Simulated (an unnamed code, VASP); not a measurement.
# BaIrS3: VASP beside the unnamed code, part 2 of 2

Wanted: the spread between two codes on one cell, functional and k mesh. The cell is generated by rule, not measured, and may not be a known phase. The cell is taken from a series of runs on this material, whose earlier steps may have relaxed, scaled, displaced or heated it; both programs get it as it stands.

VASP 6.6.1 and the unnamed code.

So far: The starting structure; VASP: relaxation of cell and atoms, PBE.

The structure was built from a prototype and need not be the compound's stable phase.

## Step 3: unnamed code: relaxation of cell and atoms, PBE

Level of this step: the unnamed code beside VASP: Kohn-Sham DFT, plane waves, PBE (unnamed code).

The unnamed code runs on its default PAW (the set named soft_2) files.

The same cell, functional, mesh and smearing now go to the unnamed code, which takes its cutoff from its data sets.

input.yaml

```yaml
crystal:
  lattice:
    - [5.1282, 0.0, 0.0]
    - [0.0, 5.1282, 0.0]
    - [0.0, 0.0, 5.1282]
  atoms:
    - { symbol: Ba, position: [0.0, 0.0, 0.0] }
    - { symbol: Ir, position: [0.5, 0.5, 0.5] }
    - { symbol: S, position: [0.5, 0.5, 0.0] }
    - { symbol: S, position: [0.5, 0.0, 0.5] }
    - { symbol: S, position: [0.0, 0.5, 0.5] }
kpoints:
  mp_grid: { grid: [4, 4, 4] }
hamiltonian:
  xc: pbe
scf:
  occupations: { method: fermi_dirac, width: 0.02 }
relax:
  f_tol: 0.01
  max_steps: 80
  cell: {}
```

Run with:

```sh
$ dft run input.yaml --threads 4 --pin off --max-ram 9216MiB --backend cpu --events-out ev --progress --plain --runs-dir out
```

Numbers of over 12 decimals in the logs are rounded to 6 here.

Log:

```text
Engine: dft, x86_64-unknown-linux-gnu
Pseudopotentials: kind: paw
Pseudopotential: Ba, paw, valence charge 10, recommended cutoff 420 eV (normal), Ba.paw
Pseudopotential: Ir, paw, valence charge 17, recommended cutoff 420 eV (normal), Ir.paw
Pseudopotential: S, paw, valence charge 6, recommended cutoff 420 eV (normal), S.paw
Functional definition: PBE
  parameter kappa = 0.804
  parameter beta = 0.066725
  exchange = pbe_x(kappa = kappa, mu = beta*pi^2/3)
  correlation = pbe_c(beta = beta)
Crystal: 5 atoms, lattice volume = 134.864 Å³
Basis set: ecut = 420 eV, 2601 PW (Γ), exchange–correlation on 72×72×72 points (8 copies of the dense FFT grid, shifted against one another)
Bands: 28, of which v1, the nominal top of the filled ones, is band 23 counted from 1 (22 counted from 0)
Symmetry: 48 space group operations
Space group: Pm-3m (ITA 221), of the structure as read, at distance tolerance 5.1e-5 Å
k-points: 10 of 64
Non-local potential: Ba, projectors of the file, l = 0: 3, l = 1: 2, l = 2: 2, l = 3: 2
Non-local potential: Ir, projectors of the file, l = 0: 3, l = 1: 2, l = 2: 2, l = 3: 1
Non-local potential: S, projectors of the file, l = 0: 2, l = 1: 2, l = 2: 2
PAW form: soft (Blöchl's): semilocal exchange-correlation on the pseudo side does not see the compensation charge
PAW one-centre angular grid: Ba, 194 points (default); XC on 64 Gauss nodes
PAW one-centre angular grid: Ir, 590 points (default); XC on 64 Gauss nodes
PAW one-centre angular grid: S, 110 points (default); XC on 64 Gauss nodes
Initial density: superposition of atomic densities (neutral atoms: chi_scale 0, normalization atom), corrected by the library's trained network
Initial wavefunctions: pseudopotential atomic-orbital guess
Functional: x = pbe(κ = 0.804, μ = 0.219515), c = pbe(β = 0.066725)
SCF iter   1: F=—  HF=-20593.505465 eV  |F-HF|=—  |Δ(HF+E_count)|=         —  Δρ=1.26e-2  dr2=3.06e-1  ethr=1.77e-3  ⟨swp⟩=8.6  Hψ=1455  notcnv=0
preconditioner: auto → Kerker (q_TF=auto, 2.272 Å⁻¹)  [metal: Δε(μ)=0.042 eV  Ē_g=8.519 eV  σ=0.020 eV  W_gap=0.47  n_scr=26 (ndim 8)  ℏωp=18.9 eV  f_vac=0.000  D(μ)=8.81/eV (n_scr^D=80)]
SCF iter   2: F=—  HF=-20593.483266 eV  |F-HF|=—  |Δ(HF+E_count)|=   2.22e-2  Δρ=4.97e-3  dr2=4.44e-2  ethr=6.80e-4  ⟨swp⟩=1.1  Hψ=361  notcnv=0
SCF iter   3: F=—  HF=-20593.480979 eV  |F-HF|=—  |Δ(HF+E_count)|=   2.29e-3  Δρ=1.24e-3  dr2=3.52e-3  ethr=9.86e-5  ⟨swp⟩=1.9  Hψ=446  notcnv=0  defer=3
SCF iter   4: F=—  HF=-20593.480938 eV  |F-HF|=—  |Δ(HF+E_count)|=   4.16e-5  Δρ=8.05e-4  dr2=1.65e-3  ethr=7.82e-6  ⟨swp⟩=1.6  Hψ=360  notcnv=0  defer=3
SCF iter   5: F=—  HF=-20593.480875 eV  |F-HF|=—  |Δ(HF+E_count)|=   6.26e-5  Δρ=4.80e-4  dr2=5.67e-4  ethr=3.66e-6  ⟨swp⟩=1.2  Hψ=279  notcnv=0  defer=3
SCF iter   6: F=—  HF=-20593.480841 eV  |F-HF|=—  |Δ(HF+E_count)|=   3.40e-5  Δρ=1.68e-4  dr2=7.32e-5  ethr=1.26e-6  ⟨swp⟩=1.6  Hψ=283  notcnv=0  defer=3
SCF iter   7: F=—  HF=-20593.481210 eV  |F-HF|=—  |Δ(HF+E_count)|=   3.69e-4  Δρ=2.36e-5  dr2=1.46e-6  ethr=1.63e-7  ⟨swp⟩=1.5  Hψ=285  notcnv=0  defer=3
SCF iter   8: F=-20593.481210 eV  HF=-20593.481210 eV  |F-HF|=3.36e-8  |Δ(HF+E_count)|=   8.39e-8  Δρ=3.60e-6  dr2=4.10e-8  ethr=2.22e-10  ⟨swp⟩=4.0  Hψ=1184  notcnv=0
SCF 1 converged in 8 iterations: F = -20593.481210 eV  dr2 = 4.10e-8
  greatest PAW one-centre occupation: 1.000 electrons in one spin orbital (limit 2), on the Ir atom at site 1 (counted from 0), in its partial waves of l = 0
relax step   1: F+E_penalty+E_count = -20593.48120999 eV  Δ(F+E_penalty+E_count) = +0.000e0 eV  max|allowed force component| = 8.754e-29 eV/Å  Δτ_max = 0.0000 Å  P = -10.400 GPa  Ω = 134.864 Å³  (8 SCF iters, dr2 threshold 1.00e-7 eV, accepted)
[...]
relax step   3: F+E_penalty+E_count = -20594.40417489 eV  Δ(F+E_penalty+E_count) = -4.465e-2 eV  max|allowed force component| = 5.154e-30 eV/Å  Δτ_max = 0.0000 Å  P = +1.836 GPa  Ω = 108.688 Å³  energy of the carried Pulay correction = +1.617e-3 eV  (7 SCF iters, dr2 threshold 5.00e-7 eV, accepted)
[...]
relax step   4: F+E_penalty+E_count = -20594.41674078 eV  Δ(F+E_penalty+E_count) = -1.257e-2 eV  max|allowed force component| = 1.686e-29 eV/Å  Δτ_max = 0.0000 Å  P = -0.146 GPa  Ω = 111.163 Å³  energy of the carried Pulay correction = +1.450e-3 eV  (6 SCF iters, dr2 threshold 5.00e-7 eV, accepted)
[...]
relax step   5: F+E_penalty+E_count = -20594.41684209 eV  Δ(F+E_penalty+E_count) = -1.013e-4 eV  max|allowed force component| = 4.356e-29 eV/Å  Δτ_max = 0.0000 Å  P = -0.002 GPa  Ω = 110.972 Å³  energy of the carried Pulay correction = +1.462e-3 eV  (6 SCF iters, dr2 threshold 5.35e-8 eV, accepted)
[...]
relax step   6: F+E_penalty+E_count = -20594.41452850 eV  Δ(F+E_penalty+E_count) = +2.314e-3 eV  max|allowed force component| = 1.027e-29 eV/Å  Δτ_max = 0.0000 Å  P = +0.006 GPa  Ω = 110.972 Å³  stress off target by 5.85e-3 GPa  SCF on the basis re-selected at this cell (its energy is not comparable with the rows above)  (6 SCF iters)
basis re-selected at this cell: Δ(F+E_penalty+E_count) = +2.314e-3 eV, ΔP = +0.008 GPa vs the last step (what re-selecting the basis moved, of the pressure what is left beyond the Pulay correction that the steps carried, after the strain that the cell walked since its last selection, with what the two solves' SCF thresholds leave and, on support functions, any second-order correction that the steps lacked; it is no m [...]
SCF converged after 6 iterations
Free energy (F): -20594.414528 eV
Harris-Foulkes:  -20594.414528 eV  (|F-HF|=7.28e-12)
Internal energy: -20594.403131 eV  (E = F + TS)
E sigma→0 (E₀):  -20594.408830 eV
Entropy (-TS):   -0.011398 eV (-2.280 meV/atom)
Fermi energy:    9.431698 eV
--- Per-component energies (eV) ---
  E_band       = -317.688088
  E_kinetic    = 1112.422802
  E_local      = -3001.265406  (includes V_loc(G=0)·N_el)
  E_nonlocal   = 215.785581
  E_hartree    = 1167.929122
  E_xc         = -727.188200
  E_vxc        = -697.810937  (∫ρ·V_xc dr)
  E_paw        = -16250.164138  (= ΣΔE_a)
  E_vpaw       = -282.678469  (= ΣTr[D̂ρ^β])
  E_aug_tail   = 0.000075  (compensation charges beyond the density's cutoff)
  E_ewald      = -3111.922969
  E_smearing   = -0.011398  (= −TS)
  E_closure    = 0.000000  (closes the sum)
  Σ components = -20594.414528   (vs F -20594.414528, Δ=0.00e0)
--- Forces (eV/Å), atoms counted from 1 ---
  atom   1  Ba     0.00000000     0.00000000     0.00000000
  atom   2  Ir     0.00000000     0.00000000     0.00000000
  atom   3  S     -0.00000000    -0.00000000     0.00000000
  atom   4  S     -0.00000000    -0.00000000     0.00000000
  atom   5  S      0.00000000    -0.00000000     0.00000000
  max |Σ_I F_I| component: 1.18e-29 eV/Å
--- Stress (GPa, compression-positive) ---
        0.005852       0.000000      -0.000000
        0.000000       0.005852       0.000000
       -0.000000       0.000000       0.005852
  P = ⅓ Tr σ = 0.0059 GPa (0.059 kbar)
--- Relaxed structure (5 steps of the walk, 5 accepted, 1 SCFs on fresh bases) ---
  F+E_penalty+E_count = -20594.41452850 eV   max|allowed force component| = 1.027e-29 eV/Å   (the final SCF, on the basis selected at the relaxed cell)
  cell:  # Å, volume = 110.9717 Å³
    - [4.805487, 0, 0]
    - [0, 4.805487, 0]
    - [0, 0, 4.805487]
  atoms:
    - { symbol: Ba, position: [0, 0, 0] }
    - { symbol: Ir, position: [0.5, 0.5, 0.5] }
    - { symbol: S, position: [0.5, 0.5, 0] }
    - { symbol: S, position: [0.5, 0, 0.5] }
    - { symbol: S, position: [0, 0.5, 0.5] }
```

Run time: 3 s. Hardware: 4 threads of Intel Xeon 6975P-C (Granite Rapids), shared host; peak memory 0.52 GiB.

## Step 4: Differences

Known differences besides the potentials themselves: the data sets hold 45 valence electrons in the unnamed code (on its default PAW (the set named soft_2) files) and 37 in VASP; the cutoff is 420 eV in the unnamed code and 600 eV in VASP; the unnamed code adds a Pulay correction to the stress that steers its cell, VASP none. Total energies have different zeros and are not compared.

Compared:

```tsv
quantity	unnamed code	VASP	difference
volume (Å³)	110.97	111.81	-0.75 %
edge a after relaxation, in the typed setting (Å)	4.806	4.817	-0.25 %
```

## Step 5: Results

| Property | Result |
| --- | --- |
| difference in volume (relaxation of cell and atoms, PBE) | -0.75 % |

What this shows: The difference in volume is -0.75 % (relaxation of cell and atoms, PBE), within the 1.2 % picked in this series as the mark of a large difference, as far as the stopping tolerances let one tell. The data sets hold unlike numbers of valence electrons (45 in the unnamed code and 37 in VASP), so part of the differences may come from the potentials. How closely two codes agree says nothing of how well the functional describes the real material.

[Lines on the potential files, build, host, timing and source positions are cut from VASP's logs without a mark.]

[Logs are printed without paths, hosts, clocks, repeated set-up lines and the standing remarks that a program may print on its own settings, such as how far it seeks lower states.]

[Hosts, paths, dates, database ids (printed as entryN), source tags and the programs' standing remarks are cut or masked in the printed files.]

[VASP runs that did not converge can be left out without a line of their own.]
